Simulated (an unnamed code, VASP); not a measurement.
# Two plane-wave programs on InC3S

```
In C S
1.0
     4.42365    0.00000    0.00000
     0.00000    4.42365    0.00000
     0.00000    0.00000    4.42365
In C S
1 3 1
Cartesian
  0.0000 0.0000 0.0000
  0.0000 2.2118 2.2118
  2.2118 2.2118 0.0000
  2.2118 0.0000 2.2118
  2.2118 2.2118 2.2118
```

Change from the starting cell: species swapped into the HoBRh3 type (Pm-3m, No. 221).

Alike in both runs: task relaxation of cell and atoms; functional PBE; k mesh 4 × 4 × 4; occupations gaussian, width 0.1 eV; no spin polarisation.

```csv
,VASP,unnamed code
version,VASP 6.6.1,unnamed code
potentials or method,"VASP PAW PBE potentials, release 64 (In_d, C, S)","scalar-relativistic, plane waves, PAW"
plane-wave cutoff (eV),600,420
valence electrons in the cell,31,31
```

VASP gave:

* gap on the k mesh at the Fermi level, each at its own relaxed structure (eV): none
* relaxed volume (Å³/atom): 10.51
* relaxed cell length with the largest relative difference (Å): 3.745
* energy change over the relaxation (meV/atom): -786

**Question.** Which values does the unnamed code return?

**Answer.** gap on the k mesh at the Fermi level, each at its own relaxed structure (eV): none; relaxed volume (Å³/atom): 10.52; relaxed cell length with the largest relative difference (Å): 3.747; energy change over the relaxation (meV/atom): -784.

A gap of «none» marks a metal or a gap that the smearing closes.

Caveats: the volume moved by over 15 % (VASP).

How long it took:

|  | VASP | unnamed code |
| --- | --- | --- |
| wall time | not given | 9.8 s |
| run on | 1 core | 1 thread |
| processor | Intel Xeon Platinum 8375C (Ice Lake) | Arm Neoverse V1 |
| launch command | `mpirun -np 1 vasp_std > vasp.out` | `dft run input.yaml --threads 1 --pin off --max-ram 2048MiB --backend cpu --events-out ev --progress --plain --runs-dir out` |

Each run was timed once on a shared host, so it is rough. The unnamed code's time covers its whole relaxation, of 7 steps. The unnamed code was a development build.
